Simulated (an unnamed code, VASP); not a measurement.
## Cross-check of Mo8C (C/Mo(110)) between VASP and the unnamed code

Aim: how closely do two programs agree when they are given the same cell, functional and k mesh? Of the first pair: The structure shown is the start of the unnamed-code relaxation below; VASP solves that cell, so the two are compared at the walk's first step.

Program: the unnamed code. Level of theory: plane waves, with VASP 6.6.1 beside it; PBE. Results are calculated unless marked as measured.

## 1. Set-up

The cell holds 18 atoms: 16 Mo and 2 C. Its edges and angles: a = 5.456 Å, b = 5.456 Å, c = 26.445 Å, α = 90.0°, β = 90.0°, γ = 70.5°. Vacuum lies along c.

## 2. The unnamed code: relaxation, PBE

The unnamed code runs on its default PAW (the set named soft_2) files.

The two programs are compared at the cell with which this relaxation starts, whose forces are those of its first step.

input.yaml

```yaml
crystal:
  lattice:
    - [4.4547727214, -3.15, 0.0]
    - [4.4547727214, 3.15, 0.0]
    - [0.0, 0.0, 26.444717352]
  atoms:
    - { symbol: Mo, position: [0.0, 0.0, 0.3403326222] }
    - { symbol: Mo, position: [0.25, 0.25, 0.424560649] }
    - { symbol: Mo, position: [0.0, 0.0, 0.5096294256] }
    - { symbol: Mo, position: [0.25, 0.25, 0.5907855867] }
    - { symbol: Mo, position: [0.0, 0.5, 0.3403326222] }
    - { symbol: Mo, position: [0.25, 0.75, 0.424560649] }
    - { symbol: Mo, position: [0.0, 0.5, 0.5096294256] }
    - { symbol: Mo, position: [0.25, 0.75, 0.5907855867] }
    - { symbol: Mo, position: [0.5, 0.0, 0.3403326222] }
    - { symbol: Mo, position: [0.75, 0.25, 0.424560649] }
    - { symbol: Mo, position: [0.5, 0.0, 0.5096294256] }
    - { symbol: Mo, position: [0.75, 0.25, 0.5907855867] }
    - { symbol: Mo, position: [0.5, 0.5, 0.3403326222] }
    - { symbol: Mo, position: [0.75, 0.75, 0.424560649] }
    - { symbol: Mo, position: [0.5, 0.5, 0.5096294256] }
    - { symbol: Mo, position: [0.75, 0.75, 0.5907855867] }
    - { symbol: C, position: [0.42, 0.42, 0.6596673778] }
    - { symbol: C, position: [0.92, 0.42, 0.6596673778] }
kpoints:
  mp_grid: { grid: [6, 6, 1] }
hamiltonian:
  xc: pbe
scf:
  occupations: { method: fermi_dirac, width: 0.1 }
  convergence: { dr2_threshold: 1.0e-08 }
efield:
  axis: 3
  dipole_correction: true
  ramp_position: 0.97
  ramp_width: 0.06
relax:
  f_tol: 0.02
  max_steps: 60
  constraints: [{ sites: [0, 1, 4, 5, 8, 9, 12, 13] }]
output:
  dos: { projected: true, e_range: [-8, 4] }
  write_potential: true
  write_density: true
  volumetric_format: npy
  elf: true
```

The run is started by

```console
$ dft run input.yaml --threads 4 --pin off --max-ram 16384MiB --backend cpu --events-out ev --progress --plain --runs-dir out
```

Numbers of over 12 decimals in the logs are rounded to 6 here.

The log of the run:

```text
Engine: dft, aarch64-unknown-linux-gnu
Pseudopotentials: kind: paw
Pseudopotential: Mo, paw, valence charge 14, recommended cutoff 420 eV (normal), Mo.paw
Pseudopotential: C, paw, valence charge 4, recommended cutoff 420 eV (normal), C.paw
Functional definition: PBE
  parameter kappa = 0.804
  parameter beta = 0.066725
  exchange = pbe_x(kappa = kappa, mu = beta*pi^2/3)
  correlation = pbe_c(beta = beta)
Crystal: 18 atoms, lattice volume = 742.173 Å³
Basis set: ecut = 420 eV, 14493 PW (Γ), exchange–correlation on 80×80×360 points (8 copies of the dense FFT grid, shifted against one another)
Bands: 140, of which v1, the nominal top of the filled ones, is band 116 counted from 1 (115 counted from 0)
Symmetry: 2 space group operations
Space group: P1 (ITA 1), of the structure as read, at distance tolerance 9.1e-5 Å
k-points: 20 of 36 (time reversal used)
Non-local potential: Mo, projectors of the file, l = 0: 3, l = 1: 2, l = 2: 2, l = 3: 1
Non-local potential: C, projectors of the file, l = 0: 2, l = 1: 2, l = 2: 1
PAW form: soft (Blöchl's): semilocal exchange-correlation on the pseudo side does not see the compensation charge
PAW one-centre angular grid: Mo, 590 points (default); XC on 64 Gauss nodes
PAW one-centre angular grid: C, 110 points (default); XC on 64 Gauss nodes
Initial density: superposition of atomic densities (neutral atoms: chi_scale 0, normalization atom), corrected by the library's trained network
Initial wavefunctions: pseudopotential atomic-orbital guess
Functional: x = pbe(κ = 0.804, μ = 0.219515), c = pbe(β = 0.066725)
SCF iter   1: F=—  HF=-79782.668387 eV  |F-HF|=—  |Δ(HF+E_count)|=         —  Δρ=4.57e-3  dr2=3.83e-1  ethr=1.77e-3  p=-0.235 e·Å  D=-5.74e-2 V/Å  ΔV_dip=1.52 eV  dr2_dipole=5.00e-2  V_vac-E_F(+/−)=6.36/4.84 eV  ⟨swp⟩=8.8  Hψ=13862  notcnv=0
efield: sawtooth ramp at fractional position 0.9700 (set: `efield.ramp_position`, or a place that a band, a saddle search or an elastic batch's reference lends), width 0.0600; the density the first Hamiltonian is built on has a dipole p = -0.235 e·Å; the dipole correction subtracts the counter field D = -5.74e-2 V/Å, which shifts the + side's vacuum level by +1.52 eV against the − side's; the planar-averaged density in the ramp window peaks in size at 1.7e-5 e/Å³
preconditioner: auto → LDOS  [metal: Δε(μ)=0.021 eV  Ē_g=4.045 eV  σ=0.100 eV  W_gap=0.05  n_scr=126 (ndim 8)  ℏωp=13.9 eV  f_vac=0.571  D(μ)=13.25/eV (n_scr^D=76)  β→1.0]
SCF iter   2: F=—  HF=-79782.667760 eV  |F-HF|=—  |Δ(HF+E_count)|=   6.26e-4  Δρ=2.58e-3  dr2=1.51e-1  ethr=1.65e-4  p=-0.284 e·Å  D=-6.93e-2 V/Å  ΔV_dip=1.83 eV  dr2_dipole=3.23e-5  V_vac-E_F(+/−)=6.49/4.66 eV  ⟨swp⟩=2.0  Hψ=4660  notcnv=0
SCF iter   3: F=—  HF=-79782.654721 eV  |F-HF|=—  |Δ(HF+E_count)|=   1.30e-2  Δρ=6.03e-4  dr2=7.75e-3  ethr=6.51e-5  p=-0.283 e·Å  D=-6.90e-2 V/Å  ΔV_dip=1.82 eV  dr2_dipole=3.01e-4  V_vac-E_F(+/−)=6.50/4.68 eV  ⟨swp⟩=2.0  Hψ=3801  notcnv=0
SCF iter   4: F=—  HF=-79782.654128 eV  |F-HF|=—  |Δ(HF+E_count)|=   5.93e-4  Δρ=1.77e-4  dr2=5.79e-4  ethr=3.34e-6  p=-0.289 e·Å  D=-7.05e-2 V/Å  ΔV_dip=1.87 eV  dr2_dipole=1.17e-7  V_vac-E_F(+/−)=6.52/4.66 eV  ⟨swp⟩=3.0  Hψ=4831  notcnv=0
SCF iter   5: F=—  HF=-79782.654133 eV  |F-HF|=—  |Δ(HF+E_count)|=   5.33e-6  Δρ=5.61e-5  dr2=5.24e-5  ethr=2.50e-7  p=-0.291 e·Å  D=-7.10e-2 V/Å  ΔV_dip=1.88 eV  dr2_dipole=1.76e-6  V_vac-E_F(+/−)=6.53/4.65 eV  ⟨swp⟩=2.5  Hψ=3986  notcnv=0
SCF iter   6: F=—  HF=-79782.654081 eV  |F-HF|=—  |Δ(HF+E_count)|=   5.22e-5  Δρ=2.64e-5  dr2=1.25e-5  ethr=2.26e-8  p=-0.293 e·Å  D=-7.13e-2 V/Å  ΔV_dip=1.89 eV  dr2_dipole=2.68e-8  V_vac-E_F(+/−)=6.53/4.65 eV  ⟨swp⟩=3.5  Hψ=5457  notcnv=0
SCF iter   7: F=—  HF=-79782.654302 eV  |F-HF|=—  |Δ(HF+E_count)|=   2.21e-4  Δρ=6.74e-6  dr2=1.17e-6  ethr=5.38e-9  p=-0.293 e·Å  D=-7.14e-2 V/Å  ΔV_dip=1.89 eV  dr2_dipole=2.49e-8  V_vac-E_F(+/−)=6.53/4.64 eV  ⟨swp⟩=2.4  Hψ=4383  notcnv=0
SCF iter   8: F=—  HF=-79782.654302 eV  |F-HF|=—  |Δ(HF+E_count)|=   3.69e-7  Δρ=2.47e-6  dr2=1.07e-7  ethr=5.03e-10  p=-0.293 e·Å  D=-7.15e-2 V/Å  ΔV_dip=1.89 eV  dr2_dipole=4.81e-9  V_vac-E_F(+/−)=6.53/4.64 eV  ⟨swp⟩=2.6  Hψ=4984  notcnv=0
SCF iter   9: F=—  HF=-79782.654302 eV  |F-HF|=—  |Δ(HF+E_count)|=   1.22e-7  Δρ=9.24e-7  dr2=1.50e-8  ethr=4.59e-11  p=-0.293 e·Å  D=-7.15e-2 V/Å  ΔV_dip=1.89 eV  dr2_dipole=7.89e-10  V_vac-E_F(+/−)=6.53/4.64 eV  ⟨swp⟩=3.2  Hψ=5742  notcnv=0
SCF iter  10: F=-79782.654302 eV  HF=-79782.654302 eV  |F-HF|=4.87e-9  |Δ(HF+E_count)|=   1.20e-8  Δρ=4.47e-7  dr2=3.69e-9  ethr=4.31e-12  p=-0.293 e·Å  D=-7.15e-2 V/Å  ΔV_dip=1.89 eV  dr2_dipole=9.36e-11  V_vac-E_F(+/−)=6.53/4.64 eV  ⟨swp⟩=11.2  Hψ=20376  notcnv=0
SCF 1 converged in 10 iterations: F = -79782.654302 eV  dr2 = 3.69e-9
[...]
--- Per-component energies (eV) ---
  E_band       = -4711.771598
  E_kinetic    = 7207.908943
  E_local      = -342046.500365  (includes V_loc(G=0)·N_el)
  E_nonlocal   = 2343.193440
  E_hartree    = 166935.787012
  E_xc         = -3019.287344
  E_vxc        = -3765.848686  (∫ρ·V_xc dr)
  E_paw        = -51417.097567  (= ΣΔE_a)
  E_vpaw       = -2314.524196  (= ΣTr[D̂ρ^β])
  E_aug_tail   = 0.000726  (compensation charges beyond the density's cutoff)
  E_efield     = 0.004301  (sawtooth field / dipole correction)
  E_vefield    = -7.581035  (∫n·V_field dr)
  E_ewald      = 140209.279936
  E_smearing   = -0.380533  (= −TS)
  E_closure    = -0.000000  (closes the sum)
  Σ components = -79787.091453   (vs F -79787.091453, Δ=0.00e0)
--- Forces (eV/Å), atoms counted from 1 ---
  atom   1  Mo    -0.00009062     0.00006807     0.65862789
  atom   2  Mo     0.15005756    -0.11061262    -0.59792545
  atom   3  Mo    -0.00025452     0.00124513     0.00666114
  atom   4  Mo     0.00142399     0.00343436    -0.00201809
  atom   5  Mo     0.00018788    -0.00069583     0.53501760
  atom   6  Mo    -0.14792653     0.10383480    -0.59538054
  atom   7  Mo     0.00530016    -0.00129255    -0.00672531
  atom   8  Mo    -0.00156936     0.00613552    -0.00073890
  atom   9  Mo    -0.00009062     0.00006807     0.65862789
  atom  10  Mo     0.15005756    -0.11061262    -0.59792545
  atom  11  Mo    -0.00025452     0.00124513     0.00666114
  atom  12  Mo     0.00142399     0.00343436    -0.00201809
  atom  13  Mo     0.00018788    -0.00069583     0.53501760
  atom  14  Mo    -0.14792653     0.10383480    -0.59538054
  atom  15  Mo     0.00530016    -0.00129255    -0.00672531
  atom  16  Mo    -0.00156936     0.00613552    -0.00073890
  atom  17  C     -0.00713701    -0.00212624     0.00249160
  atom  18  C     -0.00713701    -0.00212624     0.00249160
  max |Σ_I F_I| component: 1.99e-5 eV/Å
--- Band table (eV; the first three rows and the last of 20) ---
  k-point 0: bands = [... 112 lower, 4.4869, 4.6710, 4.8591, 4.8671, 4.9943, 5.0512, 5.1538, 5.2799, ... 20 higher]
  k-point 1: bands = [... 112 lower, 4.2316, 4.3456, 4.3920, 4.5340, 4.6482, 4.8905, 4.9941, 4.9987, ... 20 higher]
  k-point 2: bands = [... 112 lower, 3.4243, 3.6416, 3.8000, 3.8418, 4.3283, 4.4081, 4.4570, 4.5231, ... 20 higher]
  k-point 19: bands = [... 112 lower, 3.2579, 3.2579, 3.3018, 3.3018, 3.4352, 3.4352, 3.6691, 3.6691, ... 20 higher]
--- Relaxed structure (10 steps of the walk, 10 accepted, 0 SCFs on fresh bases) ---
  F+E_penalty+E_count = -79787.09145261 eV   max|allowed force component| = 7.137e-3 eV/Å
  atoms:
    - { symbol: Mo, position: [0.0, 0.0, 0.3403326222] }
    - { symbol: Mo, position: [0.25, 0.25, 0.424560649] }
    - { symbol: Mo, position: [0.000386018, -0.000247043, 0.508208] }
    - { symbol: Mo, position: [0.253853, 0.247708, 0.594556] }
    - { symbol: Mo, position: [2.7755575615628914e-17, 0.5, 0.3403326222] }
    - { symbol: Mo, position: [0.250000, 0.75, 0.424560649] }
    - { symbol: Mo, position: [0.000256579, 0.499750, 0.509849] }
    - { symbol: Mo, position: [0.247817, 0.751655, 0.594550] }
    - { symbol: Mo, position: [0.5, 2.7755575615628914e-17, 0.3403326222] }
    - { symbol: Mo, position: [0.75, 0.250000, 0.424560649] }
    - { symbol: Mo, position: [0.500386, -0.000247043, 0.508208] }
    - { symbol: Mo, position: [0.753853, 0.247708, 0.594556] }
    - { symbol: Mo, position: [0.5, 0.5, 0.3403326222] }
    - { symbol: Mo, position: [0.75, 0.75, 0.424560649] }
    - { symbol: Mo, position: [0.500257, 0.499750, 0.509849] }
    - { symbol: Mo, position: [0.747817, 0.751655, 0.594550] }
    - { symbol: C, position: [0.501263, 0.500213, 0.637329] }
    - { symbol: C, position: [1.001263, 0.500213, 0.637329] }
```

Run time: 12 min. Hardware: 4 threads of Arm Neoverse V1, shared host; peak memory 3.3 GiB.

Reading the cycles: dr2 is the Hartree energy of the density residual (eV), the measure of convergence; HF is the Harris–Foulkes estimate of the energy, which meets the free energy F at convergence.

(Part 1 of 3 ends here.)

[Lines on the potential files, build, host, timing and source positions are cut from VASP's logs without a mark.]

[Logs are printed without paths, hosts, clocks, repeated set-up lines and the standing remarks that a program may print on its own settings, such as how far it seeks lower states.]

[Hosts, paths, dates, database ids (printed as entryN), source tags and the programs' standing remarks are cut or masked in the printed files.]

[VASP runs that did not converge can be left out without a line of their own.]
